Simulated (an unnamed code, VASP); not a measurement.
# CaZnP4O12 (relaxed from phosphate glass): VASP beside the unnamed code, part 2 of 2

Wanted: the spread between two codes on one cell, functional and k mesh. The structure shown is the end of the unnamed-code relaxation below.

VASP 6.6.1 and the unnamed code.

So far: The structure; the unnamed code: relaxation, PBE.

### Step 3. VASP: single point, PBE

Level of this step: VASP Kohn-Sham DFT of a periodic cell, PBE, VASP PAW PBE potentials, recommended; plane waves and PAW (P, Zn, Ca_sv, O) (VASP).

The same cell, functional, mesh and smearing now go to VASP, with its own data sets.

Lines of VASP's logs that name or quote its potential files are left out.

INCAR reads:

```
ALGO = Normal
EDIFF = 1E-6
ENCUT = 520
GGA = PE
ISIF = 2
ISMEAR = -1
ISYM = 0
LASPH = T
LCHARG = F
LREAL = Auto
LWAVE = F
NBANDS = 138
NELM = 100
PREC = Accurate
SIGMA = 0.05
```

POSCAR reads:

```
CaZnP4O12
1.0
    9.1470767946     -0.3790371525      0.0042208334
   -0.3790371525      7.7822820746      0.1563780483
    0.0042208334      0.1563780483      7.2962206724
P Zn Ca O
8 2 2 24
Direct
    0.3844571731      0.4928212194      0.8257332736
    0.0811979463      0.7233630657      0.2362149442
    0.7809756417      0.6365768454      0.4012666614
    0.7789584919      0.8666917176      0.7042916363
    0.1831742670      0.2267756316      0.7049194695
    0.5159740930      0.1349311636      0.2197163208
    0.0631957742      0.9057146523      0.8794712559
    0.6694606447      0.3734631096      0.9341439011
    0.5784327110      0.7559912896      0.0612846805
    0.7449920968      0.2344291042      0.5416859584
    0.3843888018      0.8757185960      0.5776869530
    0.2655303617      0.4469830123      0.3360542382
    0.1548756321      0.8113513065      0.7598617891
    0.2006316657      0.7580254052      0.3761756359
    0.1030004816      0.3139883136      0.5538679231
    0.4790336905      0.9601153269      0.1349717786
    0.5749169813      0.1085929504      0.4174624090
    0.3084034997      0.1289247242      0.6492746375
    0.0712525238      0.1085955662      0.8422039885
    0.3864701540      0.5721458376      0.6317305184
    0.6432784990      0.7084681298      0.3286866615
    0.8907372884      0.8518643350      0.8770668418
    0.7703450940      0.3070821214      0.7957338608
    0.0977649137      0.8899602672      0.0913378049
    0.9193405872      0.7520117590      0.3096664058
    0.6545623026      0.2328786179      0.1013517691
    0.6265144866      0.8656126280      0.7861650876
    0.0836718090      0.5530238292      0.1501013265
    0.7038240907      0.5521761797      0.0012852614
    0.7973543707      0.6853526937      0.6145419654
    0.2385654826      0.3653421901      0.8560399576
    0.7996026283      0.4478055502      0.3968607924
    0.5090024219      0.3606661793      0.8372367923
    0.3919859866      0.2515311316      0.2131806524
    0.8368308535      0.0125651226      0.5760596335
    0.3935625532      0.6110324277      0.9855272142
```

KPOINTS reads:

```
k-points
0
Gamma
  2 2 2
```

The projector-augmented-wave data sets are P, Zn, Ca_sv and O (PBE family, release 64).

On the command line:

```bash
$ mpirun -np 1 vasp_std > vasp.out
```

Numbers of over 12 decimals in the logs are rounded to 6 here.

The log of the run:

```text
[banner, memory and clock lines left out]
POSCAR found type information on POSCAR P ZnCaO
[...]
LDA part: xc-table for (Slater+PW92), standard interpolation
 POSCAR, INCAR and KPOINTS ok, starting setup
[...]
entering main loop
N       E                     dE             d eps       ncg     rms          rms(c)
DAV:   1     0.244295976086E+04    0.24430E+04   -0.11271E+05  2208   0.165E+03
DAV:   2     0.427699813032E+02   -0.24002E+04   -0.22909E+04  2592   0.436E+02
DAV:   3    -0.267545134358E+03   -0.31032E+03   -0.30691E+03  2480   0.175E+02
DAV:   4    -0.282128982844E+03   -0.14584E+02   -0.14482E+02  2736   0.401E+01
[...]
DAV:  16    -0.247979400309E+03    0.80350E-05   -0.28419E-05  3272   0.335E-02    0.755E-03
DAV:  17    -0.247979397230E+03    0.30795E-05   -0.13772E-05  2904   0.166E-02    0.424E-03
DAV:  18    -0.247979396547E+03    0.68260E-06   -0.16140E-06  1768   0.116E-02
   1 F= -.24797940E+03 E0= -.24797940E+03  d E =-.981880E-11
```

From OUTCAR (step 3):

```text
 POSITION                                       TOTAL-FORCE (eV/Angst)
 -----------------------------------------------------------------------------------
      3.33335      3.81868      6.10342        -0.014779     -0.008889      0.003856
      0.46954      5.63558      1.83694         0.007762      0.062614      0.014983
      6.90405      4.72075      3.03057         0.029228     -0.016947      0.013889
      6.79966      6.55972      5.27749        -0.020866     -0.037220      0.050495
      1.59253      1.80564      5.17948        -0.024405      0.021204      0.037766
      4.66944      0.88886      1.62638         0.019083     -0.025945      0.014940
      0.23847      7.16210      6.55872        -0.020044      0.014182      0.066451
      5.98599      2.79872      6.87695         0.061769     -0.025296     -0.003733
      5.00468      5.67367      0.56781         0.009453      0.009162     -0.005995
      6.72793      1.62672      3.99206         0.024313      0.002516     -0.029502
      3.18654      6.75973      4.35350         0.017634     -0.016035     -0.018817
      2.26082      3.43045      2.52294         0.014542      0.021662     -0.019034
      1.11233      6.37429      5.67165        -0.034845      0.046114      0.034930
      1.54946      5.88195      2.86405        -0.077909      0.000366     -0.043382
[...]
-----------------------------------------------------------------------------------
    total drift:                               -0.011769      0.006270      0.030393

  FREE ENERGIE OF THE ION-ELECTRON SYSTEM (eV)
  ---------------------------------------------------
  free  energy   TOTEN  =      -247.9793965470 eV

  energy  without entropy=     -247.9793965470  energy(sigma->0) =     -247.97939655
```

The run ends at a pressure of -0.37 GPa, with forces up to 0.13 eV/Å.

### Step 4. Side by side

Known differences besides the potentials themselves: the cutoff is 420 eV in the unnamed code and 520 eV in VASP (PREC = Accurate, projectors in real space); the unnamed code's pressure holds a Pulay correction, VASP's none. Total energies have different zeros and are not compared.

The two programs side by side:

```tsv
quantity	unnamed code	VASP	difference
pressure (GPa)	0.02	-0.37	+0.39
gap on the k mesh (eV)	4.289	4.265	+0.024
```

Forces on 7 of the 36 atoms, those with the largest forces and the largest differences (eV/Å; atoms numbered as in POSCAR):

```tsv
atom	unnamed code x, y, z	VASP x, y, z
O16	-0.013, 0.012, -0.002	-0.005, 0.108, 0.034
O19	-0.005, -0.035, 0.002	0.060, -0.077, -0.043
O23	-0.001, -0.009, -0.007	-0.063, 0.032, 0.082
O25	0.027, -0.011, 0.019	0.043, -0.091, 0.028
O30	0.001, 0.010, -0.017	-0.014, 0.072, -0.070
O32	-0.006, 0.002, -0.009	-0.016, 0.128, -0.017
O34	-0.006, -0.012, -0.009	0.070, -0.069, -0.023
```

The forces differ by 43 meV/Å r.m.s., where the r.m.s. force is 0.012 eV/Å in the unnamed code and 0.047 eV/Å in VASP: the atoms lie near their places of rest in the unnamed code, so a percentage would say little (all taken over all components). A gap on the mesh is an upper bound, since the band edges may lie between its points.

### Step 5. Summary of results

```
r.m.s. force difference (single point, PBE) : 43 meV/Å
```

The r.m.s. force difference is 43 meV/Å (single point, PBE), beyond the 12 meV/Å picked in this series as the mark of a large difference. What causes the difference of the single point, PBE pair stays open here. How closely two codes agree says nothing of how well the functional describes the real material.

[Lines on the potential files, build, host, timing and source positions are cut from VASP's logs without a mark.]

[Logs are printed without paths, hosts, clocks, repeated set-up lines and the standing remarks that a program may print on its own settings, such as how far it seeks lower states.]

[Hosts, paths, dates, database ids (printed as entryN), source tags and the programs' standing remarks are cut or masked in the printed files.]

[VASP runs that did not converge can be left out without a line of their own.]
